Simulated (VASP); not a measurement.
Calculation: modified Becke-Johnson potential (mBJ), VASP's LDA PAW potentials (set 64) (plane waves; VASP).

A VASP calculation is set up with these files.

File KPOINTS:
```
Automatic mesh
0
Gamma
6 8 8
0 0 0
```

KPOINTS_OPT:
```
k-points along high-symmetry lines
15
Line-mode
Reciprocal
  0.000000   0.000000   0.000000 ! GAMMA
  0.500000   0.500000   0.000000 ! S

  0.000000   0.000000   0.000000 ! GAMMA
  0.000000   0.000000   0.500000 ! Z

  0.000000   0.000000   0.000000 ! GAMMA
  0.500000   0.000000   0.000000 ! X

  0.000000   0.000000   0.000000 ! GAMMA
  0.000000   0.500000   0.000000 ! Y

  0.000000   0.000000   0.000000 ! GAMMA
  0.500000   0.000000   0.500000 ! U

  0.000000   0.000000   0.000000 ! GAMMA
  0.000000   0.500000   0.500000 ! T

  0.500000   0.500000   0.000000 ! S
  0.500000   0.500000   0.500000 ! R

  0.000000   0.000000   0.500000 ! Z
  0.500000   0.500000   0.500000 ! R
```

File POSCAR:
```
Ge
1
    5.4439820975     0.0000000000     0.0000000000
    0.0000000000     3.8574841640     0.0000000000
    0.0000000000     0.0000000000     4.0536974057
Ge
4
Direct
  0.0041429388   0.0000000000   0.0000000000
  0.2458570612   0.0000000000   0.5000000000
  0.5041429388   0.5000000000   0.5000000000
  0.7458570612   0.5000000000   0.0000000000
```

**INCAR**
```
# general
SYSTEM   =  Ge
PREC     =  Accurate
ENCUT    =  400   # plane-wave cut-off (eV)
LREAL    =  F
LASPH    =  T

# electronic loop
EDIFF    =  1E-6
NELM     =  200   # most electronic steps
ALGO     =  Normal   # blocked Davidson
LMAXMIX  =  4   # l cut-off of mixed one-centre charges
LMIXTAU  =  T

# smearing
ISMEAR   =  0
SIGMA    =  0.05   # width (eV)

# functional
METAGGA  =  MBJ

# ions
ISIF     =  0

# output
LWAVE    =  F
LCHARG   =  F
LORBIT   =  11   # lm-projected
```

POTCAR, in this order: Ge_d (LDA.64 set). Program: vasp_std. Read from the step before: WAVECAR.

Output

OSZICAR:
```
       N       E                     dE             d eps       ncg     rms          rms(c)
DAV:   1    -0.960315346374E+02   -0.96032E+02   -0.65042E+00  8287   0.337E+01    0.250E+00
DAV:   2    -0.961888114059E+02   -0.15728E+00   -0.30303E+00  6621   0.112E+01    0.206E+00
DAV:   3    -0.953224075931E+02    0.86640E+00   -0.25757E-01  7912   0.419E+00    0.132E+00
DAV:   4    -0.941764751355E+02    0.11459E+01   -0.27228E-01  6824   0.314E+00    0.386E-01
DAV:   5    -0.939191904016E+02    0.25728E+00   -0.22366E-01  6771   0.310E+00    0.201E-01
DAV:   6    -0.937478838176E+02    0.17131E+00   -0.62239E-02  6630   0.118E+00    0.662E-02
DAV:   7    -0.936821998227E+02    0.65684E-01   -0.31959E-03  8707   0.299E-01    0.314E-02
DAV:   8    -0.936635083799E+02    0.18691E-01   -0.21138E-03  7237   0.166E-01    0.163E-02
DAV:   9    -0.936749367414E+02   -0.11428E-01   -0.17336E-04  8424   0.169E-01    0.107E-02
DAV:  10    -0.936657444624E+02    0.91923E-02   -0.17448E-04  6864   0.633E-02    0.504E-03
DAV:  11    -0.936712973460E+02   -0.55529E-02   -0.18424E-05  5262   0.173E-02    0.203E-03
DAV:  12    -0.936711672667E+02    0.13008E-03   -0.64293E-07  4941   0.773E-03    0.145E-03
DAV:  13    -0.936714874644E+02   -0.32020E-03   -0.19188E-06  4950   0.801E-03    0.995E-04
DAV:  14    -0.936725197947E+02   -0.10323E-02   -0.57007E-07  4291   0.372E-03    0.550E-04
DAV:  15    -0.936726930767E+02   -0.17328E-03   -0.74394E-08  3518   0.187E-03    0.458E-04
DAV:  16    -0.936729425973E+02   -0.24952E-03   -0.21033E-08  3506   0.967E-04    0.270E-04
DAV:  17    -0.936731321480E+02   -0.18955E-03   -0.77977E-09  3463   0.702E-04    0.141E-04
DAV:  18    -0.936733857012E+02   -0.25355E-03   -0.45519E-09  3435   0.643E-04    0.696E-05
DAV:  19    -0.936733544917E+02    0.31209E-04   -0.37322E-09  3398   0.581E-04    0.251E-05
DAV:  20    -0.936733336275E+02    0.20864E-04   -0.12518E-09  3384   0.288E-04    0.265E-05
DAV:  21    -0.936733454948E+02   -0.11867E-04   -0.49026E-10  3381   0.193E-04    0.221E-05
DAV:  22    -0.936733592724E+02   -0.13778E-04   -0.22668E-10  3381   0.108E-04    0.157E-05
DAV:  23    -0.936733594638E+02   -0.19140E-06   -0.91497E-11  3381   0.644E-05
   1 F= -.93673359E+02 E0= -.93673359E+02  d E =-.525987E-09
       N       E                     dE             ncg
       N       E                     dE             ncg
```

### OUTCAR
```
------------------------ aborting loop because EDIFF is reached ----------------------------------------
  volume of cell :       85.13
      direct lattice vectors                 reciprocal lattice vectors
     5.443982098  0.000000000  0.000000000     0.183689068  0.000000000  0.000000000
     0.000000000  3.857484164  0.000000000     0.000000000  0.259236320  0.000000000
     0.000000000  0.000000000  4.053697406     0.000000000  0.000000000  0.246688369
 POSITION                                       TOTAL-FORCE (eV/Angst)
 -----------------------------------------------------------------------------------
      0.02255      0.00000      0.00000        -0.623529     -0.000000     -0.000000
      1.33844      0.00000      2.02685         0.623529     -0.000000      0.000000
      2.74455      1.92874      2.02685        -0.623529      0.000000     -0.000000
      4.06043      1.92874      0.00000         0.623529      0.000000      0.000000
 -----------------------------------------------------------------------------------
    total drift:                                0.000000      0.000000      0.000000
  FREE ENERGIE OF THE ION-ELECTRON SYSTEM (eV)
  ---------------------------------------------------
  free  energy   TOTEN  =       -93.6733594638 eV

  energy  without entropy=      -93.6733594632  energy(sigma->0) =      -93.67335946

     CMBJ =    1.0000

     CMBJA=   -0.0120

     CMBJB=    1.0230

     CMBJE=    0.5000

    CMBJ =    1.2187

 total charge

# of ion       s       p       d       tot
------------------------------------------
    1        1.007   1.326  10.031  12.364
    2        1.007   1.326  10.031  12.364
    3        1.007   1.326  10.031  12.364
    4        1.007   1.326  10.031  12.364
--------------------------------------------------
tot          4.029   5.303  40.123  49.455
```
(Selected blocks of OUTCAR.)

### OUTCAR
```
 val. band max:        5.9135967064   @ k =   0.0000   0.0000   0.0000

 cond. band min:       6.2692347043   @ k =   0.0000   0.0000   0.0000


 Fermi energy:         6.0907629407

 k-point     1 :       0.0000    0.0000    0.0000
  band No.  band energies     occupation
      1     -19.7394      2.00000
      2     -19.7119      2.00000
      3     -19.7079      2.00000
      4     -19.6999      2.00000
      5     -19.6663      2.00000
      6     -19.6193      2.00000
      7     -19.6191      2.00000
      8     -19.6184      2.00000
      9     -19.6117      2.00000
     10     -19.4892      2.00000
     11     -19.4876      2.00000
     12     -19.4642      2.00000
     13     -19.4347      2.00000
     14     -19.4298      2.00000
     15     -19.4020      2.00000
     16     -19.3935      2.00000
     17     -19.3730      2.00000
     18     -19.3669      2.00000
     19     -19.3643      2.00000
     20     -19.3431      2.00000
     21      -7.3766      2.00000
     22      -3.2392      2.00000
     23      -3.0411      2.00000
     24       2.0526      2.00000
     25       2.7043      2.00000
     26       5.3743      2.00000
     27       5.8376      2.00000
     28       5.9136      2.00000
     29       6.2692      0.00000
     30       6.9053      0.00000
     31       7.1060      0.00000
     32       8.3689      0.00000
     33       8.6358      0.00000

 k-point     2 :       0.1667    0.0000    0.0000
  band No.  band energies     occupation
      1     -19.7376      2.00000
      2     -19.7139      2.00000
      3     -19.7056      2.00000
      4     -19.6999      2.00000
      5     -19.6697      2.00000
      6     -19.6481      2.00000
      7     -19.6147      2.00000
      8     -19.6104      2.00000
      9     -19.5771      2.00000
     10     -19.5216      2.00000
     11     -19.4869      2.00000
     12     -19.4556      2.00000
     13     -19.4295      2.00000
     14     -19.4184      2.00000
     15     -19.4106      2.00000
...
```

mBJ is a potential without an energy functional, so only the levels count.

The compound is Ge in the diamond structure. This cell is bulk Ge strained like a (110) film, without surface or vacuum, at an in-plane strain of -3 % and -3 %. It holds two primitive cells, so its zone is folded: band edges that both fall at Γ here don't by themselves show a direct gap.
